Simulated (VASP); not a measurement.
Output of a VASP run:

File OUTCAR:
```
 ion  position               nearest neighbor table
   1  0.000  0.000  0.000-   2 2.27   2 2.27   2 2.27   2 2.27   2 2.27   2 2.27
   2  0.500  0.500  0.500-   1 2.27   1 2.27   1 2.27   1 2.27   1 2.27   1 2.27
  LATTYP: Found a face centered cubic cell.
 ALAT       =     4.5348406122
 Subroutine PRICEL returns:
 Original cell was already a primitive cell.
 Subroutine GETGRP returns: Found 48 space group operations
The static configuration has the point symmetry O_h .
The dynamic configuration has the point symmetry O_h .
 Subroutine INISYM returns: Found 48 space group operations
 Subroutine IBZKPT returns following result:
 Found    104 irreducible k-points:

 Following reciprocal coordinates:
            Coordinates               Weight
  0.000000  0.000000  0.000000      1.000000
  0.071429  0.000000  0.000000      8.000000
  0.142857  0.000000  0.000000      8.000000
  0.214286  0.000000  0.000000      8.000000
  0.285714  0.000000  0.000000      8.000000
  0.357143  0.000000  0.000000      8.000000
  0.428571  0.000000  0.000000      8.000000
  0.500000  0.000000  0.000000      4.000000
  0.071429  0.071429  0.000000      6.000000
  0.142857  0.071429  0.000000     24.000000
  0.214286  0.071429  0.000000     24.000000
  0.285714  0.071429  0.000000     24.000000
  0.357143  0.071429  0.000000     24.000000
  0.428571  0.071429  0.000000     24.000000
  0.500000  0.071429  0.000000     24.000000
 -0.428571  0.071429  0.000000     24.000000
 -0.357143  0.071429  0.000000     24.000000
 -0.285714  0.071429  0.000000     24.000000
 -0.214286  0.071429  0.000000     24.000000
 -0.142857  0.071429  0.000000     24.000000
 -0.071429  0.071429  0.000000     12.000000
  0.142857  0.142857  0.000000      6.000000
  0.214286  0.142857  0.000000     24.000000
  0.285714  0.142857  0.000000     24.000000
  0.357143  0.142857  0.000000     24.000000
  0.428571  0.142857  0.000000     24.000000
  0.500000  0.142857  0.000000     24.000000
 -0.428571  0.142857  0.000000     24.000000
 -0.357143  0.142857  0.000000     24.000000
 -0.285714  0.142857  0.000000     24.000000
 -0.214286  0.142857  0.000000     24.000000
 -0.142857  0.142857  0.000000     12.000000
  0.214286  0.214286  0.000000      6.000000
  0.285714  0.214286  0.000000     24.000000
  0.357143  0.214286  0.000000     24.000000
  0.428571  0.214286  0.000000     24.000000
  0.500000  0.214286  0.000000     24.000000
 -0.428571  0.214286  0.000000     24.000000
 -0.357143  0.214286  0.000000     24.000000
 -0.285714  0.214286  0.000000     24.000000
   k-points           NKPTS =    104   k-points in BZ     NKDIM =    104   number of bands    NBANDS=     11
   number of dos      NEDOS =    301   number of ions     NIONS =      2
   total plane-waves  NPLWV =  13824
   dimension x,y,z NGX =    24 NGY =   24 NGZ =   24
   dimension x,y,z NGXF=    48 NGYF=   48 NGZF=   48
   ions per type =               1   1
   PREC   = accura    normal or accurate (medium, high low for compatibility)
   ISTART =      0    job   : 0-new  1-cont  2-samecut
   ICHARG =      2    charge: 1-file 2-atom 10-const
   ISPIN  =      1    spin polarized calculation?
   LNONCOLLINEAR =      F non collinear calculations
   LSORBIT =      F    spin-orbit coupling
   INIWAV =      1    electr: 0-lowe 1-rand  2-diag
   ENCUT  =  520.0 eV  38.22 Ry    6.18 a.u.   5.96  5.96  5.96*2*pi/ulx,y,z
   NELM   =    100;   NELMIN=  2; NELMDL= -5     # of ELM steps
   EDIFF  = 0.1E-06   stopping-criterion for ELM
   LREAL  =      F    real-space projection
   NLSPLINE    = F    spline interpolate recip. space projectors
   LMAXMIX     =    6 max onsite mixed and CHGCAR
   VOSKOWN=      0    Vosko Wilk Nusair interpolation
   EDIFFG = 0.1E-05   stopping-criterion for IOM
   NSW    =      0    number of steps for IOM
   NBLOCK =      1;   KBLOCK =      1    inner block; outer block
   IBRION =     -1    ionic relax: 0-MD 1-quasi-New 2-CG
...
```

OSZICAR:
```
       N       E                     dE             d eps       ncg     rms          rms(c)
DAV:   1     0.697086360633E+02    0.69709E+02   -0.79249E+03  2288   0.128E+03
DAV:   2    -0.260948556420E+02   -0.95803E+02   -0.92456E+02  2635   0.302E+02
DAV:   3    -0.291611740030E+02   -0.30663E+01   -0.29798E+01  2950   0.497E+01
DAV:   4    -0.292023632642E+02   -0.41189E-01   -0.41011E-01  2650   0.521E+00
DAV:   5    -0.292031303776E+02   -0.76711E-03   -0.76613E-03  2897   0.553E-01    0.289E+01
DAV:   6    -0.668118535059E+01    0.22522E+02   -0.20581E+01  2590   0.571E+01    0.773E+00
DAV:   7    -0.724198849612E+01   -0.56080E+00   -0.11722E+00  2494   0.120E+01    0.456E+00
DAV:   8    -0.723494408497E+01    0.70444E-02   -0.29775E-01  2698   0.508E+00    0.141E+00
DAV:   9    -0.724427352228E+01   -0.93294E-02   -0.59995E-02  2309   0.337E+00    0.299E-01
DAV:  10    -0.728670004979E+01   -0.42427E-01   -0.90731E-02  2356   0.372E+00    0.222E-01
DAV:  11    -0.729226041960E+01   -0.55604E-02   -0.36508E-03  2606   0.804E-01    0.184E-01
DAV:  12    -0.729606604235E+01   -0.38056E-02   -0.19331E-03  2450   0.530E-01    0.101E-01
DAV:  13    -0.729728963295E+01   -0.12236E-02   -0.38025E-04  2661   0.186E-01    0.432E-02
DAV:  14    -0.729793785725E+01   -0.64822E-03   -0.26461E-04  2362   0.203E-01    0.181E-02
DAV:  15    -0.729809376291E+01   -0.15591E-03   -0.87747E-05  2375   0.126E-01    0.596E-03
DAV:  16    -0.729809064917E+01    0.31137E-05   -0.28556E-06  2807   0.183E-02    0.336E-03
DAV:  17    -0.729808693535E+01    0.37138E-05   -0.13550E-06  2407   0.160E-02    0.177E-03
DAV:  18    -0.729808785842E+01   -0.92306E-06   -0.36512E-07  2333   0.742E-03    0.535E-04
DAV:  19    -0.729808845110E+01   -0.59268E-06   -0.25693E-08  1192   0.198E-03    0.270E-04
DAV:  20    -0.729808841850E+01    0.32592E-07   -0.21631E-08  1177   0.209E-03
   1 F= -.72980884E+01 E0= -.72979098E+01  d E =-.535838E-03
```

### OUTCAR
```
------------------------ aborting loop because EDIFF is reached ----------------------------------------
  FORCE on cell =-STRESS in cart. coord.  units (eV):
  Direction    XX          YY          ZZ          XY          YZ          ZX
  --------------------------------------------------------------------------------------
  Total       -2.5872699     -2.5872699     -2.5872699      0.0000000      0.0000000      0.0000000
  in kB     -177.7977344   -177.7977344   -177.7977344      0.0000000      0.0000000      0.0000000
  external PRESSURE =    -177.7977344 kB  Pullay stress =       0.0000000 kB
  volume of cell :       23.31
      direct lattice vectors                 reciprocal lattice vectors
     0.000000000  2.267420306  2.267420306    -0.220514917  0.220514917  0.220514917
     2.267420306  0.000000000  2.267420306     0.220514917 -0.220514917  0.220514917
     2.267420306  2.267420306  0.000000000     0.220514917  0.220514917 -0.220514917
 POSITION                                       TOTAL-FORCE (eV/Angst)
 -----------------------------------------------------------------------------------
      0.00000      0.00000      0.00000         0.000000      0.000000      0.000000
      2.26742      2.26742      2.26742        -0.000000     -0.000000     -0.000000
 -----------------------------------------------------------------------------------
    total drift:                                0.000000     -0.000000     -0.000000
  FREE ENERGIE OF THE ION-ELECTRON SYSTEM (eV)
  ---------------------------------------------------
  free  energy   TOTEN  =        -7.2980884185 eV

  energy  without entropy=       -7.2975525803  energy(sigma->0) =       -7.29790981
```
(Selected blocks of OUTCAR.)

**POSCAR**
```
TaC
1
    0.0000000000     2.2674203061     2.2674203061
    2.2674203061     0.0000000000     2.2674203061
    2.2674203061     2.2674203061     0.0000000000
Ta C
1 1
Direct
  0.0000000000   0.0000000000   0.0000000000
  0.5000000000   0.5000000000   0.5000000000
```

Task: Reconstruct the remaining input files.

Result: One answer among several that fit: the input of the run itself, MS2 meta-GGA, plane waves, VASP's PBE PAW potentials (set 64).

INCAR:
```
ALGO  =  Normal   ! blocked Davidson
LASPH  =  .TRUE.
PREC  =  Accurate
NELM  =  100   ! most electronic steps
METAGGA  =  MS2
LWAVE  =  .FALSE.
LMIXTAU  =  .TRUE.
LMAXMIX  =  6   ! l cut-off of mixed one-centre charges
ENCUT  =  520   ! plane-wave cut-off (eV)
ISIF  =  2   ! forces and stress, cell fixed
LREAL  =  .FALSE.
SYSTEM  =  TaC
ISMEAR  =  1
EDIFF  =  1E-7
LCHARG  =  .FALSE.
SIGMA  =  0.1   ! width (eV)
```

File KPOINTS:
```
Automatic mesh
0
Gamma
14 14 14
0 0 0
```

POTCAR, in this order: Ta_pv C (PBE.64 set). Program: vasp_std.

The compound is TaC in the rock salt structure. This cell is one point of a volume scan, at 1.06 of the reference volume. The electron count is odd and the run is not spin-polarised, which forces a metal.
